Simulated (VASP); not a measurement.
Level of theory: HSE06 screened hybrid, VASP's PBE PAW potentials (set 64) (plane waves; VASP 6.6.1).

VASP ran on this input.

INCAR:
```
HFSCREEN  =  0.2
MAGMOM  =  63*0.0476
PRECFOCK  =  Fast
PREC  =  Normal
GGA  =  PE
ISYM  =  0
SIGMA  =  0.05   ! width (eV)
ALGO  =  Normal
LWAVE  =  .FALSE.
ENCUT  =  400   ! plane-wave cut-off (eV)
EDIFF  =  1E-5   ! SCF stop (eV)
LCHARG  =  .FALSE.
LMAXMIX  =  4   ! l cut-off of mixed one-centre charges
NELM  =  50
ISMEAR  =  0   ! Gaussian
ISIF  =  0
LHFCALC  =  .TRUE.
LORBIT  =  10
ISPIN  =  2   ! spin-polarised
SYSTEM  =  BiSi62
NELMIN  =  4
NUPDOWN  =  3
LASPH  =  .TRUE.   ! aspherical one-centre terms
AEXX  =  0.25
LREAL  =  Auto
```

**POSCAR**
```
BiSi62
1
   10.9370747004     0.0000000000     0.0000000000
    0.0000000000    10.9370747004     0.0000000000
    0.0000000000     0.0000000000    10.9370747004
Si Bi
62 1
Direct
  0.4993618046   0.0008366067   0.0005685154
  0.6220535247   0.1289969654   0.1288183871
  0.7476868981   0.2522209562   0.0029134746
  0.8709952296   0.3778983589   0.1287672676
  0.7476563193   0.0031747764   0.2522522201
  0.8707083833   0.1292352713   0.3778689886
  0.9991749100   0.0007528869   0.0005923784
  0.1219836354   0.1266410801   0.1264668184
  0.2476391524   0.2500972463   0.0002466608
  0.3721588556   0.3760706965   0.1240394689
  0.4994590732   0.5006342712   0.0009075583
  0.6240249428   0.6278119911   0.1240902151
  0.7500443233   0.7523546394   0.0003106263
  0.8733859180   0.8780434048   0.1265754482
  0.2477180979   0.0002699259   0.2496521797
  0.3720784503   0.1241790742   0.3757986745
  0.4908372489   0.2521376375   0.2519400429
  0.7479471000   0.5090779330   0.2519694581
  0.8758572726   0.6278286387   0.3759588476
  0.4994490590   0.0010717042   0.5003870121
  0.6239267372   0.1240980067   0.6278276221
  0.7475445075   0.2523163131   0.5092062672
  0.8758496414   0.3759796170   0.6279096213
  0.7500623972   0.0002248506   0.7522154782
  0.8733573338   0.1264807668   0.8778335363
  0.9992263198   0.5006545815   0.0006058571
  0.1227714995   0.6267275550   0.1241673048
  0.2497933174   0.7501878978   0.9993764019
  0.3732755351   0.8772288072   0.1240210289
  0.9967503111   0.2522986022   0.2521859456
  0.1239560416   0.3757757589   0.3756807819
  0.2467035245   0.5010838837   0.2484287710
  0.3747438187   0.6252686297   0.3661586304
  0.4989530939   0.7532789033   0.2483155893
  0.6242159780   0.8759100138   0.3757310353
  0.9990468746   0.0009028818   0.5003461293
  0.1227716150   0.1241726301   0.6265517019
  0.2466660285   0.2484994315   0.5009208185
  0.3748832230   0.3662264756   0.6249505077
  0.6337926925   0.6250448970   0.6249834410
  0.7515244288   0.7533018959   0.5009174739
  0.8757336198   0.8772756293   0.6265296539
  0.2497811992   0.9994438760   0.7501200420
  0.3730279955   0.1242995363   0.8771591178
  0.4988954688   0.2484367657   0.7532576626
  0.6241516246   0.3757390941   0.8757880974
  0.7515740517   0.5010459727   0.7533520028
  0.8757618230   0.6268960171   0.8771561569
  0.9996485560   0.7522977113   0.2497522877
  0.1253162223   0.8746977351   0.3749480503
  0.9989711330   0.5004671774   0.5004748006
  0.1255593487   0.6245263322   0.6243805686
  0.2524180906   0.7475750034   0.4994814738
  0.3754379116   0.8744985785   0.6243321028
  0.9996880105   0.2497629228   0.7521918011
  0.1253808859   0.3752744856   0.8744025115
  0.2526281327   0.4998049480   0.7472441417
  0.3755011657   0.6245488307   0.8742737837
  0.5001239806   0.7474480208   0.7472118252
  0.6246563510   0.8744790053   0.8744424538
  0.0005372747   0.7502619551   0.7500813576
  0.1245898872   0.8753817767   0.8753562407
  0.5538921491   0.4460821620   0.4460626812
```

**KPOINTS**
```
Automatic
0
G
1 1 1
```

POTCAR, in this order: Si Bi (PBE.64 set). Program: vasp_gam. Read from the step before: WAVECAR.

The supercell is sampled at Γ alone, which is coarse: total energies, pressure and levels can be off, energies of defects by several tenths of an eV. NUPDOWN holds the cell's moment at 3 μB, a high-spin state that was imposed and need not be the ground state.

Problem. Predict the energy per atom (σ→0) and the largest force.

Solution. 
| Item | Value |
|---|---|
| energy per atom (σ→0) | -6.119 eV/atom |
| largest force | 0.257 eV/Å |

OSZICAR:
```
...
DAV:   4    -0.385486418703E+03    0.47037E-02   -0.77428E-03   704   0.138E-01    0.427E+00
DAV:   5    -0.385484411824E+03    0.20069E-02   -0.20574E-03   704   0.733E-02    0.244E+00
DAV:   6    -0.385483662208E+03    0.74962E-03   -0.57177E-04   760   0.408E-02    0.140E+00
DAV:   7    -0.385483411386E+03    0.25082E-03   -0.17681E-04   720   0.233E-02    0.797E-01
DAV:   8    -0.385483331852E+03    0.79535E-04   -0.55988E-05   664   0.136E-02    0.456E-01
DAV:   9    -0.385483310562E+03    0.21290E-04   -0.18742E-05   456   0.841E-03    0.261E-01
DAV:  10    -0.385483306794E+03    0.37674E-05   -0.83470E-06   400   0.585E-03
   1 F= -.38548331E+03 E0= -.38548331E+03  d E =-.145468E-11  mag=     3.0000
```

The cell is a supercell with a defect, built from Si (diamond): Bi_Si-vac_Si. The cell's shape comes from a PBE relaxation.
